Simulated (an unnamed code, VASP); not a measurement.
# SnO: VASP beside the unnamed code, part 2 of 2

One calculation is typed for both programs; each brings its own data sets. How far apart do they land? The cell is generated by rule, not measured, and may not be a known phase. The cell is taken from a series of runs on this material, whose earlier steps may have relaxed, scaled, displaced or heated it; both programs get it as it stands.

VASP 6.6.1 and the unnamed code.

So far: Starting point; the unnamed code: zone-centre phonons, PBEsol.

### Step 3. VASP: zone-centre phonons, PBEsol

Level of this step: PBEsol; plane waves and PAW (Sn_d, O); invented cell (VASP).

The same cell, functional, mesh and smearing now go to VASP, with its own data sets.

Lines of VASP's logs that name or quote its potential files are left out.

Contents of INCAR:

```
SYSTEM = SnO
PREC = Accurate
ENCUT = 600
EDIFF = 1E-08
NELM = 120
ISMEAR = 1
SIGMA = 0.15
LREAL = .FALSE.
ALGO = Normal
GGA = PS
NBANDS = 16
LORBIT = 11
LWAVE = .FALSE.
LCHARG = .FALSE.
ISIF = 2
IBRION = 8
LASPH = .TRUE.
GGA_COMPAT = .FALSE.
KPAR = 2
```

Contents of POSCAR:

```
SnO
1.0
    3.0805550157      0.0000000000      0.0000000000
    0.0000000000      3.0805550157      0.0000000000
    0.0000000000      0.0000000000      3.0805550157
Sn O
1 1
Direct
    0.0000000000      0.0000000000      0.0000000000
    0.5000000000      0.5000000000      0.5000000000
```

Contents of KPOINTS:

```
Automatic mesh
0
Gamma
12 12 12
0 0 0
```

PAW data sets: Sn_d and O (PBE family, release 64).

On the command line:

```sh
> mpirun -np 2 vasp_std
```

Numbers of over 12 decimals in the logs are rounded to 6 here.

Log:

```text
[banner, memory and clock lines left out]
running    2 mpi-ranks, on    1 nodes
 distrk:  each k-point on    1 cores,    2 groups
 distr:  one band on    1 cores,    1 groups

 POSCAR found type information on POSCAR SnO
 POSCAR found :  2 types and       2 ions
|                                                                             |
|               ----> ADVICE to this user running VASP <----                  |
|                                                                             |
|     You enforced a specific xc type in the INCAR file but a different       |
|     [... a line on the potential file left out ...]
|     I HOPE YOU KNOW WHAT YOU ARE DOING!                                     |
|                                                                             |

 LDA part: xc-table for (Slater+PW92), standard interpolation
 POSCAR, INCAR and KPOINTS ok, starting setup
 FFT: planning ... GRIDC
 FFT: planning ... GRID_SOFT
 FFT: planning ... GRID
 WAVECAR not read
 entering main loop
       N       E                     dE             d eps       ncg     rms          rms(c)
DAV:   1     0.152755047965E+03    0.15276E+03   -0.11441E+04  2728   0.212E+03
DAV:   2     0.282764271963E+00   -0.15247E+03   -0.14664E+03  3136   0.449E+02
DAV:   3    -0.120082387570E+02   -0.12291E+02   -0.12235E+02  3104   0.105E+02
DAV:   4    -0.122410349123E+02   -0.23280E+00   -0.23274E+00  3344   0.155E+01
DAV:   5    -0.122471980288E+02   -0.61631E-02   -0.61631E-02  3472   0.242E+00    0.725E+00
DAV:   6    -0.108884165925E+02    0.13588E+01   -0.95359E+00  3272   0.421E+01    0.461E+00
DAV:   7    -0.106652665511E+02    0.22315E+00   -0.14097E+00  3216   0.751E+00    0.128E+00
DAV:   8    -0.106368780149E+02    0.28389E-01   -0.14421E-01  3112   0.333E+00    0.242E-01
DAV:   9    -0.106363918833E+02    0.48613E-03   -0.41261E-03  3440   0.657E-01    0.814E-02
DAV:  10    -0.106363782711E+02    0.13612E-04   -0.37199E-04  3528   0.339E-01    0.215E-02
DAV:  11    -0.106363773192E+02    0.95190E-06   -0.13046E-04  3496   0.190E-01    0.241E-02
DAV:  12    -0.106363660537E+02    0.11266E-04   -0.26252E-05  3312   0.729E-02    0.239E-03
DAV:  13    -0.106363661946E+02   -0.14096E-06   -0.17007E-06  3360   0.118E-02    0.156E-03
DAV:  14    -0.106363660397E+02    0.15492E-06   -0.10569E-07  3296   0.279E-03    0.306E-04
DAV:  15    -0.106363660083E+02    0.31428E-07   -0.93005E-09  1848   0.137E-03    0.181E-05
DAV:  16    -0.106363660086E+02   -0.29740E-09   -0.12641E-09  1592   0.367E-04
   1 F= -.10636366E+02 E0= -.10636314E+02  d E =-.156873E-03
 Linear response reoptimize wavefunctions to high precision
DAV:   1    -0.106363660078E+02    0.79763E-09   -0.20917E-10  1896   0.168E-04
DAV:   2    -0.106363660078E+02   -0.25011E-10   -0.54617E-11  1536   0.784E-05
 Linear response DOF=           2
 Linear response progress:
  Degree of freedom:   1/  2
       N       E                     dE             d eps       ncg     rms          rms(c)
RMM:   1    -0.206479459105E+00   -0.20648E+00    0.51663E-01  7823   0.116E+01
RMM:   2    -0.211525271547E+00   -0.50458E-02   -0.13490E-02 10933   0.101E+00    0.624E-02
RMM:   3    -0.211128896610E+00    0.39637E-03   -0.10621E-03 11496   0.245E-01    0.295E-02
RMM:   4    -0.210588603269E+00    0.54029E-03   -0.77560E-05 11545   0.721E-02    0.579E-03
RMM:   5    -0.210567206057E+00    0.21397E-04   -0.46480E-06 12041   0.179E-02    0.352E-03
RMM:   6    -0.210537620126E+00    0.29586E-04   -0.44845E-07 11917   0.580E-03    0.925E-04
RMM:   7    -0.210540025630E+00   -0.24055E-05   -0.42994E-08 12382   0.166E-03    0.501E-04
RMM:   8    -0.210540417671E+00   -0.39204E-06   -0.28511E-09 12340   0.541E-04    0.242E-04
RMM:   9    -0.210540658822E+00   -0.24115E-06    0.41424E-09 12343   0.220E-04    0.519E-05
RMM:  10    -0.210540757618E+00   -0.98796E-07   -0.92727E-10 13037   0.917E-05    0.138E-05
RMM:  11    -0.210540837146E+00   -0.79529E-07   -0.12895E-08 13189   0.399E-05    0.268E-06
RMM:  12    -0.210540838166E+00   -0.10199E-08   -0.71403E-09 11818   0.192E-05    0.480E-07
 first order change of Fermi-energy   0.13658E-04
 force on displaced ion       1 direction 1 :   3.676   0.000  -0.000
 Linear response progress:
  Degree of freedom:   2/  2
       N       E                     dE             d eps       ncg     rms          rms(c)
RMM:   1    -0.362663626082E+00   -0.36266E+00    0.33478E-01 12025   0.314E+00
RMM:   2    -0.359632605442E+00    0.30310E-02   -0.45430E-03 10847   0.534E-01    0.852E-02
RMM:   3    -0.360484151554E+00   -0.85155E-03   -0.25082E-04 11310   0.116E-01    0.522E-02
RMM:   4    -0.361600707763E+00   -0.11166E-02   -0.12429E-04 10639   0.823E-02    0.120E-02
RMM:   5    -0.361603627883E+00   -0.29201E-05   -0.98868E-06 11613   0.262E-02    0.418E-03
RMM:   6    -0.361537774893E+00    0.65853E-04   -0.17007E-06 11315   0.852E-03    0.155E-03
RMM:   7    -0.361529993352E+00    0.77815E-05   -0.14269E-07 11750   0.258E-03    0.492E-04
RMM:   8    -0.361544269083E+00   -0.14276E-04   -0.39472E-08 10565   0.126E-03    0.130E-04
RMM:   9    -0.361541180604E+00    0.30885E-05   -0.26362E-09 11773   0.407E-04    0.433E-05
RMM:  10    -0.361541490934E+00   -0.31033E-06    0.22192E-10 12265   0.124E-04    0.124E-05
RMM:  11    -0.361541512244E+00   -0.21310E-07    0.48391E-09 12371   0.424E-05    0.305E-06
RMM:  12    -0.361541472121E+00    0.40122E-07   -0.13341E-09 11104   0.164E-05    0.284E-07
RMM:  13    -0.361541466888E+00    0.52337E-08   -0.49480E-09  8269   0.703E-06    0.168E-07
 first order change of Fermi-energy   0.45709E-03
 force on displaced ion       2 direction 1 :   3.660   0.000  -0.000
 Linear response finished
```

Hardware: 2 MPI ranks of Intel Xeon at 2.80GHz (Skylake/Cascade Lake), shared host.

Parts of OUTCAR (step 3):

```text
ion  position               nearest neighbor table
   1  0.000  0.000  0.000-   2 2.67   2 2.67   2 2.67   2 2.67   2 2.67   2 2.67   2 2.67   2 2.67

  LATTYP: Found a simple cubic cell.
 ALAT       =     3.0805550157

 Subroutine GETGRP returns: Found 48 space group operations
 (whereof 48 operations were pure point group operations)

The static configuration has the point symmetry O_h .

 Found     84 irreducible k-points:

   k-points           NKPTS =     84   k-points in BZ     NKDIM =     84   number of bands    NBANDS=     16

   dimension x,y,z NGX =    28 NGY =   28 NGZ =   28
   dimension x,y,z NGXF=    56 NGYF=   56 NGZF=   56

   ENCUT  =  600.0 eV  44.10 Ry    6.64 a.u.   6.15  6.15  6.15*2*pi/ulx,y,z

   NELECT =      20.0000    total number of electrons

 k-points in reciprocal lattice and weights: Automatic mesh
   0.00000000  0.00000000  0.00000000       0.001
   0.08333333  0.00000000  0.00000000       0.003
   0.16666667  0.00000000  0.00000000       0.003
   0.25000000  0.00000000  0.00000000       0.003
   0.33333333  0.00000000  0.00000000       0.003
   0.41666667  0.00000000  0.00000000       0.003
   0.50000000  0.00000000  0.00000000       0.002
   0.08333333  0.08333333  0.00000000       0.007
   0.16666667  0.08333333  0.00000000       0.014
[...]
0.50000000  0.50000000  0.41666667       0.003
   0.50000000  0.50000000  0.50000000       0.001

 average (electrostatic) potential at core
       1 -98.2243       2 -66.2648

  Total        0.0003029      0.0003029      0.0003029      0.0000000     -0.0000000     -0.0000000
  in kB        0.0166002      0.0166002      0.0166002      0.0000000     -0.0000000     -0.0000000
  external PRESSURE =       0.0166002 kB  Pullay stress =       0.0000000 kB

  energy-cutoff  :      600.00
  volume of cell :       29.23
      direct lattice vectors                 reciprocal lattice vectors
     3.080555016  0.000000000  0.000000000     0.324616829  0.000000000  0.000000000
     0.000000000  3.080555016  0.000000000     0.000000000  0.324616829  0.000000000
     0.000000000  0.000000000  3.080555016     0.000000000  0.000000000  0.324616829

 POSITION                                       TOTAL-FORCE (eV/Angst)
 -----------------------------------------------------------------------------------
      0.00000      0.00000      0.00000         0.000000      0.000000      0.000000
      1.54028      1.54028      1.54028         0.000000      0.000000      0.000000
 -----------------------------------------------------------------------------------
    total drift:                               -0.000000      0.000000      0.000000

 Eigenvectors and eigenvalues of the dynamical matrix
 ----------------------------------------------------

   1 f  =    0.005625 THz     0.035345 2PiTHz    0.187640 cm-1     0.023264 meV
             X         Y         Z           dx          dy          dz
      0.000000  0.000000  0.000000     0.000000   -0.938493    0.000000
      1.540278  1.540278  1.540278     0.000000   -0.345298    0.000000

   2 f  =    0.005625 THz     0.035345 2PiTHz    0.187640 cm-1     0.023264 meV
             X         Y         Z           dx          dy          dz
      0.000000  0.000000  0.000000     0.000000   -0.000000   -0.938493
      1.540278  1.540278  1.540278     0.000000    0.000000   -0.345298

   3 f  =    0.005625 THz     0.035345 2PiTHz    0.187640 cm-1     0.023264 meV
             X         Y         Z           dx          dy          dz
      0.000000  0.000000  0.000000    -0.938493   -0.000000   -0.000000
      1.540278  1.540278  1.540278    -0.345298    0.000000    0.000000

   4 f/i=    7.967279 THz    50.059891 2PiTHz  265.759827 cm-1    32.950004 meV
             X         Y         Z           dx          dy          dz
      0.000000  0.000000  0.000000     0.000000   -0.000000   -0.345298
      1.540278  1.540278  1.540278     0.000000    0.000000    0.938493

   5 f/i=    7.967279 THz    50.059891 2PiTHz  265.759827 cm-1    32.950004 meV
             X         Y         Z           dx          dy          dz
      0.000000  0.000000  0.000000    -0.000000    0.345298   -0.000000
      1.540278  1.540278  1.540278    -0.000000   -0.938493    0.000000

   6 f/i=    7.967279 THz    50.059891 2PiTHz  265.759827 cm-1    32.950004 meV
             X         Y         Z           dx          dy          dz
      0.000000  0.000000  0.000000     0.345298    0.000000    0.000000
      1.540278  1.540278  1.540278    -0.938493   -0.000000    0.000000

 ELASTIC MODULI CONTR FROM IONIC RELAXATION (kBar)
 Direction    XX          YY          ZZ          XY          YZ          ZX
 --------------------------------------------------------------------------------
 XX           0.0000      0.0000      0.0000      0.0000      0.0000      0.0000
 YY           0.0000      0.0000      0.0000      0.0000      0.0000      0.0000
 ZZ           0.0000      0.0000      0.0000      0.0000      0.0000      0.0000
 XY           0.0000      0.0000      0.0000      0.0000      0.0000      0.0000
 YZ           0.0000      0.0000      0.0000      0.0000      0.0000      0.0000
 ZX           0.0000      0.0000      0.0000      0.0000      0.0000      0.0000
 --------------------------------------------------------------------------------
```

### Step 4. Differences

Known differences besides the potentials themselves: VASP's run holds the zone centre alone; the cutoff is 420 eV in the unnamed code and 600 eV in VASP; the unnamed code makes its cores anew for this functional, VASP keeps those of its PBE data sets. Total energies have different zeros and are not compared.

Both answers:

```csv
quantity,unnamed code,VASP,difference
"optical mode 1 to 3 (imaginary, printed as negative) (cm⁻¹)",-268.7,-265.8,-3.0
```

Modes are paired by rising frequency, not by their patterns, so a pair may set unlike modes beside each other; they are those without the splitting of longitudinal modes.

### Step 5. Summary of results

| Property | Result |
| --- | --- |
| r.m.s. difference of the optical zone-centre modes, each program's sorted by frequency (zone-centre phonons, PBEsol) | 3.0 cm⁻¹ |

**Reading.** The r.m.s. difference of the optical zone-centre modes, each program's sorted by frequency is 3.0 cm⁻¹ (zone-centre phonons, PBEsol). Such differences can come from data sets, numerical settings and the points named under the comparisons, not from the functional's error against experiment.

[Lines on the potential files, build, host, timing and source positions are cut from VASP's logs without a mark.]

[Logs are printed without paths, hosts, clocks, repeated set-up lines and the standing remarks that a program may print on its own settings, such as how far it seeks lower states.]

[Hosts, paths, dates, database ids (printed as entryN), source tags and the programs' standing remarks are cut or masked in the printed files.]

[VASP runs that did not converge can be left out without a line of their own.]
